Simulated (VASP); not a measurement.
# A VASP study of Zn2P (revPBE + D3): structure first, properties next, part 5 of 6

Aim: relax Zn2P, then compute properties on the relaxed cell. The cell is invented: other elements were put on sites of a known structure type. It may not be a known or stable phase.

VASP 6.6.1, plane waves and PAW; the level of theory is named at each step.

Still holding for the runs below: This run has no spin polarisation. Its electron count is odd, so without a moment it is a metal by construction.

So far. Step 13 (Volume scan with revPBE + D3 (run 7)): The pressure falls from -2.59 to -3.67 GPa. The parabola predicted -3.61 GPa, +0.05 GPa off. Step 15 (Fit for revPBE + D3): The fitted volume lies +0.39 % from the relaxed one. At a finite cutoff and mesh the minimum of the energy and the zero of the stress don't quite coincide, and the relaxation stops at a threshold. The relaxed cell has a = 5.818 Å (conventional setting).

The database entry behind the starting cell is an old determination (1945), so it need not match the best structure at ambient conditions.

### Step 16. Zone-centre phonons (revPBE + D3)

This step: revPBE with D3; plane waves and PAW (Zn, P); invented cell (VASP 6.6.1).

Zone-centre modes test whether the atoms sit at a minimum within this cell. IBRION = 6 takes the force constants from differences of forces between displaced cells, so the forces must be tight.

Input file INCAR:

```
SYSTEM = Zn2P
PREC = Accurate
ENCUT = 400
EDIFF = 1E-08
NELM = 100
ISMEAR = 1
SIGMA = 0.2
LREAL = .FALSE.
ALGO = Normal
GGA = RE
IVDW = 11
NBANDS = 20
LORBIT = 11
LWAVE = .FALSE.
LCHARG = .FALSE.
IBRION = 6
NFREE = 2
POTIM = 0.015
ISIF = 2
NSW = 1
```

Input file POSCAR:

```
Zn2P
1.0
    0.0000000000      2.9090437101      2.9090437101
    2.9090437101      0.0000000000      2.9090437101
    2.9090437101      2.9090437101      0.0000000000
Zn P
2 1
Direct
    0.7500000000      0.7500000000      0.7500000000
    0.5000000000      0.5000000000      0.5000000000
    0.0000000000      0.0000000000      0.0000000000
```

Input file KPOINTS:

```
Automatic mesh
0
Gamma
12 12 12
0 0 0
```

The projector-augmented-wave data sets are Zn and P (PBE family, release 64).

Command:

```sh
$ mpirun -np 1 vasp_std
```

Output:

```text
[... set-up lines as in an earlier step ...]
 entering main loop
       N       E                     dE             d eps       ncg     rms          rms(c)
DAV:   1     0.133677587701E+03    0.13368E+03   -0.12053E+04  2880   0.161E+03
DAV:   2     0.825733637128E+00   -0.13285E+03   -0.12903E+03  2904   0.302E+02
DAV:   3    -0.649882443647E+01   -0.73246E+01   -0.72389E+01  3268   0.778E+01
DAV:   4    -0.660902007882E+01   -0.11020E+00   -0.10992E+00  3184   0.896E+00
DAV:   5    -0.661038116041E+01   -0.13611E-02   -0.13610E-02  3368   0.950E-01    0.690E+00
DAV:   6    -0.615570400971E+01    0.45468E+00   -0.17101E+00  3808   0.334E+01    0.523E+00
DAV:   7    -0.614763083543E+01    0.80732E-02   -0.28587E-01  3276   0.921E+00    0.256E+00
DAV:   8    -0.614513819735E+01    0.24926E-02   -0.37803E-02  3252   0.504E+00    0.575E-01
DAV:   9    -0.614450525164E+01    0.63295E-03   -0.71134E-03  3336   0.354E+00    0.110E-01
DAV:  10    -0.614462273247E+01   -0.11748E-03   -0.15925E-03  3700   0.896E-01    0.833E-02
DAV:  11    -0.614471119044E+01   -0.88458E-04   -0.35156E-04  3824   0.591E-01    0.289E-02
DAV:  12    -0.614470142721E+01    0.97632E-05   -0.13449E-04  3824   0.372E-01    0.979E-03
DAV:  13    -0.614470611819E+01   -0.46910E-05   -0.26192E-05  3184   0.507E-02    0.114E-02
DAV:  14    -0.614470620674E+01   -0.88545E-07   -0.21063E-06  3512   0.660E-02    0.404E-03
DAV:  15    -0.614470618950E+01    0.17239E-07   -0.10086E-06  3124   0.227E-02    0.170E-03
DAV:  16    -0.614470619804E+01   -0.85370E-08   -0.11813E-07  3396   0.666E-03    0.623E-04
DAV:  17    -0.614470620496E+01   -0.69276E-08   -0.10767E-08  2068   0.135E-03
   1 F= -.77078705E+01 E0= -.77078573E+01  d E =-.394474E-04
 Found     3 degrees of freedom:
 Finite differences POTIM= 0.01500 DOF=   3
 bond charge predicted
       N       E                     dE             d eps       ncg     rms          rms(c)
DAV:   1    -0.614371271581E+01    0.99348E-03   -0.11129E+00 11512   0.741E+00    0.605E-02
DAV:   2    -0.614407510686E+01   -0.36239E-03   -0.35755E-03 12588   0.568E-01    0.278E-02
DAV:   3    -0.614407427196E+01    0.83490E-06   -0.28307E-05 14152   0.657E-02    0.157E-02
DAV:   4    -0.614407340916E+01    0.86280E-06   -0.39143E-06 13764   0.293E-02    0.274E-03
DAV:   5    -0.614407344494E+01   -0.35777E-07   -0.36968E-07 14312   0.150E-02    0.839E-04
DAV:   6    -0.614407344031E+01    0.46243E-08   -0.44261E-08 12552   0.348E-03
   2 F= -.77072919E+01 E0= -.77072791E+01  d E =-.384849E-04
[...]
3 F= -.77072917E+01 E0= -.77072788E+01  d E =-.385744E-04
[...]
4 F= -.77075471E+01 E0= -.77075314E+01  d E =-.471715E-04
[...]
5 F= -.77075484E+01 E0= -.77075326E+01  d E =-.472900E-04
[...]
6 F= -.77076308E+01 E0= -.77076158E+01  d E =-.447521E-04
 Finite differences progress:
  Degree of freedom:   3/  3
  Displacement:        1/  2
  Total:               5/  6
 bond charge predicted
       N       E                     dE             d eps       ncg     rms          rms(c)
DAV:   1    -0.614302877564E+01    0.13754E-02   -0.23171E-01 11252   0.197E+00    0.188E-01
DAV:   2    -0.614443747265E+01   -0.14087E-02   -0.14920E-02 12680   0.756E-01    0.685E-02
DAV:   3    -0.614440534013E+01    0.32133E-04   -0.19116E-04 12492   0.111E-01    0.321E-02
DAV:   4    -0.614440356656E+01    0.17736E-05   -0.41109E-05 12808   0.504E-02    0.808E-03
DAV:   5    -0.614440354660E+01    0.19961E-07   -0.86663E-06 12392   0.345E-02    0.507E-03
DAV:   6    -0.614440363892E+01   -0.92325E-07   -0.61118E-07 13556   0.162E-02    0.232E-03
DAV:   7    -0.614440365434E+01   -0.15413E-07   -0.61197E-08 12536   0.223E-03    0.868E-04
DAV:   8    -0.614440365639E+01   -0.20568E-08   -0.92649E-09  8776   0.741E-04
   7 F= -.77076302E+01 E0= -.77076154E+01  d E =-.446724E-04
 Finite differences progress:
  Degree of freedom:   3/  3
  Displacement:        2/  2
  Total:               6/  6
```

Wall time 11 min (1 MPI rank of Intel Xeon Platinum 8488C (Sapphire Rapids), shared host); peak memory 0.4 GiB.

From OUTCAR (step 16):

```text
   k-points           NKPTS =     72   k-points in BZ     NKDIM =     72   number of bands    NBANDS=     20

   NELECT =      29.0000    total number of electrons

 Edisp (eV)   -1.56323

 E-fermi :   4.7690

 k-point     1 :       0.0000    0.0000    0.0000
  band No.  band energies     occupation
    ...
     11      -2.6092      2.00000
     12       2.6759      2.00000
     13       3.4999      2.00000
     14       3.5124      2.00000
     15       3.5241      2.00000
     16       7.5758     -0.00000
     17       7.5897     -0.00000
     18       7.6046     -0.00000
     19      10.8377      0.00000
     20      11.0829      0.00000

 Edisp (eV)   -1.56323

  Total      -0.11440    -0.11555    -0.11555     0.00000     0.07365     0.00000
  in kB      -3.72277    -3.76005    -3.76005     0.00000     2.39667     0.00000
  external pressure =       -3.75 kB  Pullay stress =        0.00 kB

 POSITION                                       TOTAL-FORCE (eV/Angst)
 -----------------------------------------------------------------------------------
      4.36357      4.36357      4.36357        -0.033057      0.000000      0.000000
      2.90904      2.90904      2.90904         0.001038     -0.000000     -0.000000
     -0.01500      0.00000      0.00000         0.032018     -0.000000     -0.000000
 -----------------------------------------------------------------------------------
    total drift:                                0.000009     -0.000001     -0.000002

  FREE ENERGIE OF THE ION-ELECTRON SYSTEM (eV)
  ---------------------------------------------------
  free  energy   TOTEN  =        -7.7076302435 eV

  energy  without entropy=       -7.7075855711  energy(sigma->0) =       -7.70761535

 Eigenvectors and eigenvalues of the dynamical matrix
 ----------------------------------------------------

   1 f  =    5.793058 THz    36.398859 2PiTHz  193.235625 cm-1    23.958153 meV
             X         Y         Z           dx          dy          dz
      4.363566  4.363566  4.363566     0.731938   -0.161404    0.000000
      2.909044  2.909044  2.909044    -0.368862    0.081340    0.000000
      0.000000  0.000000  0.000000    -0.530882    0.117068   -0.000000

   2 f  =    5.793058 THz    36.398859 2PiTHz  193.235625 cm-1    23.958153 meV
             X         Y         Z           dx          dy          dz
      4.363566  4.363566  4.363566    -0.000000   -0.000000    0.749523
      2.909044  2.909044  2.909044     0.000000    0.000000   -0.377723
      0.000000  0.000000  0.000000     0.000000    0.000000   -0.543636

   3 f  =    5.793058 THz    36.398859 2PiTHz  193.235625 cm-1    23.958153 meV
             X         Y         Z           dx          dy          dz
      4.363566  4.363566  4.363566     0.161404    0.731938    0.000000
      2.909044  2.909044  2.909044    -0.081340   -0.368862   -0.000000
      0.000000  0.000000  0.000000    -0.117068   -0.530882   -0.000000

   4 f  =    3.655240 THz    22.966549 2PiTHz  121.925677 cm-1    15.116850 meV
             X         Y         Z           dx          dy          dz
      4.363566  4.363566  4.363566     0.113300   -0.144151    0.000033
      2.909044  2.909044  2.909044    -0.414429    0.527275   -0.000121
      0.000000  0.000000  0.000000     0.444158   -0.565099    0.000129

   5 f  =    3.655240 THz    22.966549 2PiTHz  121.925677 cm-1    15.116850 meV
             X         Y         Z           dx          dy          dz
      4.363566  4.363566  4.363566    -0.082406   -0.064804   -0.150419
      2.909044  2.909044  2.909044     0.301426    0.237042    0.550203
      0.000000  0.000000  0.000000    -0.323049   -0.254046   -0.589672

   6 f  =    3.655240 THz    22.966549 2PiTHz  121.925677 cm-1    15.116850 meV
             X         Y         Z           dx          dy          dz
      4.363566  4.363566  4.363566    -0.118273   -0.092937    0.104835
      2.909044  2.909044  2.909044     0.432621    0.339945   -0.383467
      0.000000  0.000000  0.000000    -0.463655   -0.364331    0.410975

   7 f/i=    0.019220 THz     0.120765 2PiTHz    0.641123 cm-1     0.079489 meV
             X         Y         Z           dx          dy          dz
      4.363566  4.363566  4.363566    -0.516961    0.099441    0.357018
      2.909044  2.909044  2.909044    -0.518846    0.099803    0.358319
      0.000000  0.000000  0.000000    -0.352247    0.067757    0.243264

   8 f/i=    0.019220 THz     0.120765 2PiTHz    0.641123 cm-1     0.079489 meV
             X         Y         Z           dx          dy          dz
      4.363566  4.363566  4.363566     0.367653    0.060386    0.515542
      2.909044  2.909044  2.909044     0.368994    0.060606    0.517422
      0.000000  0.000000  0.000000     0.250511    0.041146    0.351280

   9 f/i=    0.019220 THz     0.120765 2PiTHz    0.641123 cm-1     0.079489 meV
             X         Y         Z           dx          dy          dz
      4.363566  4.363566  4.363566     0.046703    0.625351   -0.106554
      2.909044  2.909044  2.909044     0.046873    0.627631   -0.106942
      0.000000  0.000000  0.000000     0.031822    0.426101   -0.072604

 ELASTIC MODULI CONTR FROM IONIC RELAXATION (kBar)
 Direction    XX          YY          ZZ          XY          YZ          ZX
 --------------------------------------------------------------------------------
 XX          -0.0000     -0.0000     -0.0000     -0.0000      0.0000     -0.0000
 YY          -0.0000     -0.0000     -0.0000     -0.0000     -0.0000      0.0000
 ZZ          -0.0000     -0.0000     -0.0000      0.0000     -0.0000     -0.0000
 XY          -0.0000     -0.0000      0.0000   -903.8403     -0.0000      0.0000
 YZ           0.0000     -0.0000     -0.0000     -0.0000   -903.8403     -0.0000
 ZX          -0.0000      0.0000     -0.0000      0.0000     -0.0000   -903.8403
 --------------------------------------------------------------------------------

[... 6 parts as in an earlier step ...]

[... 10 further parts left out ...]
```

CONTCAR:

```
Zn2P
   1.00000000000000
     0.0000000000000000    2.9090437101000002    2.9090437101000002
     2.9090437101000002    0.0000000000000000    2.9090437101000002
     2.9090437101000002    2.9090437101000002    0.0000000000000000
  Zn              P
     2     1
Direct
     0.7500000000000000    0.7500000000000000    0.7500000000000000
     0.5000000000000000    0.5000000000000000    0.5000000000000000
     0.0025781668298625   -0.0025781668298625   -0.0025781668298625
```

The last energy, forces, stress and levels in OUTCAR belong to the last displaced cell, not to the cell of POSCAR.

Numbers from this step:

```yaml
irreducible_k_points: 72
pressure_of_the_cell: -0.3801 GPa
largest_force_of_the_cell: 0 eV/Å
```

The modes at Γ (shares of kinetic energy by element, %):

```
mode  frequency (cm⁻¹)  symmetry  Zn %  P %
   1              -0.6  acoustic    81   19
   2              -0.6  acoustic    81   19
   3              -0.6  acoustic    81   19
   4             121.9        T2    48   52
   5             121.9        T2    48   52
   6             121.9        T2    48   52
   7             193.2        T2    70   30
   8             193.2        T2    70   30
   9             193.2        T2    70   30
```

Displacements in mode 6 (121.9 cm⁻¹), the largest set to 1:
```
Zn1  0.14 -0.18  0.00
Zn2 -0.50  0.64  0.00
P3   0.79 -1.00  0.00
```

Displacements in mode 9 (193.2 cm⁻¹), the largest set to 1:
```
Zn1  0.95 -0.21  0.00
Zn2 -0.48  0.11  0.00
P3  -1.00  0.22  0.00
```

The three acoustic modes lie within 0.6 cm⁻¹ of zero, and all others are real. By the characters of their eigenvectors the optical modes sort into (cm⁻¹) Raman active: T2 122, T2 193; infrared active: T2 122, T2 193.

### Step 17. Starting orbitals for the hybrid

This step: PBE; plane waves and PAW (Zn, P); invented cell (VASP 6.6.1).

A hybrid converges badly from random orbitals, so a cheap semilocal run writes a WAVECAR on the same mesh first.

Input file INCAR:

```
SYSTEM = Zn2P
PREC = Accurate
ENCUT = 400
EDIFF = 1E-05
NELM = 100
ISMEAR = -1
SIGMA = 0.05
LREAL = .FALSE.
ALGO = Normal
GGA = PE
NBANDS = 20
LORBIT = 11
LWAVE = .TRUE.
LCHARG = .FALSE.
```

POSCAR is that of step 16.

Input file KPOINTS:

```
Automatic mesh
0
Gamma
4 4 4
0 0 0
```

Command:

```sh
$ mpirun -np 1 vasp_std
```

Output:

```text
[banner, memory and clock lines left out]
running    1 mpi-ranks, on    1 nodes
 distrk:  each k-point on    1 cores,    1 groups
 distr:  one band on    1 cores,    1 groups

 POSCAR found type information on POSCAR ZnP
 POSCAR found :  2 types and       3 ions
 LDA part: xc-table for (Slater+PW92), standard interpolation
 POSCAR, INCAR and KPOINTS ok, starting setup
 FFT: planning ... GRIDC
 FFT: planning ... GRID_SOFT
 FFT: planning ... GRID
 WAVECAR not read
 entering main loop
       N       E                     dE             d eps       ncg     rms          rms(c)
DAV:   1     0.124698423333E+03    0.12470E+03   -0.12259E+04   320   0.162E+03
DAV:   2    -0.467052859524E+00   -0.12517E+03   -0.12176E+03   324   0.290E+02
DAV:   3    -0.748577444544E+01   -0.70187E+01   -0.69142E+01   364   0.752E+01
DAV:   4    -0.759248312768E+01   -0.10671E+00   -0.10659E+00   368   0.867E+00
DAV:   5    -0.759377022177E+01   -0.12871E-02   -0.12868E-02   384   0.915E-01    0.657E+00
DAV:   6    -0.710823952690E+01    0.48553E+00   -0.17853E+00   428   0.345E+01    0.505E+00
DAV:   7    -0.709618870086E+01    0.12051E-01   -0.30346E-01   352   0.896E+00    0.246E+00
DAV:   8    -0.709179577825E+01    0.43929E-02   -0.37277E-02   364   0.480E+00    0.593E-01
DAV:   9    -0.709091317813E+01    0.88260E-03   -0.72696E-03   360   0.350E+00    0.105E-01
DAV:  10    -0.709098542798E+01   -0.72250E-04   -0.15768E-03   416   0.883E-01    0.760E-02
DAV:  11    -0.709104054521E+01   -0.55117E-04   -0.31096E-04   456   0.581E-01    0.257E-02
DAV:  12    -0.709103097410E+01    0.95711E-05   -0.12626E-04   448   0.349E-01    0.923E-03
DAV:  13    -0.709103364726E+01   -0.26732E-05   -0.18950E-05   264   0.410E-02
   1 F= -.70910336E+01 E0= -.70851111E+01  d E =-.118452E-01
 writing wavefunctions
```

It took 5.8 s on 1 MPI rank; peak memory 0.15 GiB.

Parts of OUTCAR (step 17):

```text
   k-points           NKPTS =      8   k-points in BZ     NKDIM =      8   number of bands    NBANDS=     20

   NELECT =      29.0000    total number of electrons

 E-fermi :   3.9420

 k-point     1 :       0.0000    0.0000    0.0000
  band No.  band energies     occupation
    ...
     11      -2.7156      2.00000
     12       2.5484      2.00000
     13       3.4616      1.99987
     14       3.4616      1.99987
     15       3.4616      1.99987
     16       7.4985      0.00000
     17       7.4985      0.00000
     18       7.4985      0.00000
     19      10.6553      0.00000
     20      11.0116      0.00000

  Total        0.9452269      0.9452269      0.9452269     -0.0000000      0.0000000     -0.0000000
  in kB       30.7585558     30.7585558     30.7585558     -0.0000000      0.0000000     -0.0000000
  external PRESSURE =      30.7585558 kB  Pullay stress =       0.0000000 kB

 POSITION                                       TOTAL-FORCE (eV/Angst)
 -----------------------------------------------------------------------------------
      4.36357      4.36357      4.36357        -0.000000     -0.000000     -0.000000
      2.90904      2.90904      2.90904         0.000000      0.000000      0.000000
      0.00000      0.00000      0.00000        -0.000000     -0.000000     -0.000000
 -----------------------------------------------------------------------------------
    total drift:                               -0.000001     -0.000001     -0.000002

  FREE ENERGIE OF THE ION-ELECTRON SYSTEM (eV)
  ---------------------------------------------------
  free  energy   TOTEN  =        -7.0910336473 eV

  energy  without entropy=       -7.0791884725  energy(sigma->0) =       -7.08511106

[... 6 parts as in an earlier step ...]

[... 10 further parts left out ...]
```

At this level the cell is under a pressure of 3.1 GPa, so at these settings it is away from equilibrium.

Numbers from this step:

* SCF cycles: 13
* irreducible k-points: 8
* free energy (TOTEN): -7.091 eV
* energy at zero smearing: -7.085 eV
* Fermi energy: 3.942 eV
* pressure: 3.076 GPa

[end of part 5 of 6]

[Lines on the potential files, build, host, timing and source positions are cut from VASP's logs without a mark.]

[Logs are printed without paths, hosts, clocks, repeated set-up lines and the standing remarks that a program may print on its own settings, such as how far it seeks lower states.]

[Hosts, paths, dates, database ids (printed as entryN), source tags and the programs' standing remarks are cut or masked in the printed files.]

[A measured line is paired with the nearest computed mode of its activity, which favours agreement.]

[In band tables of VASP the shares of atoms and orbitals are scaled to a sum of 1 inside the atoms' spheres.]
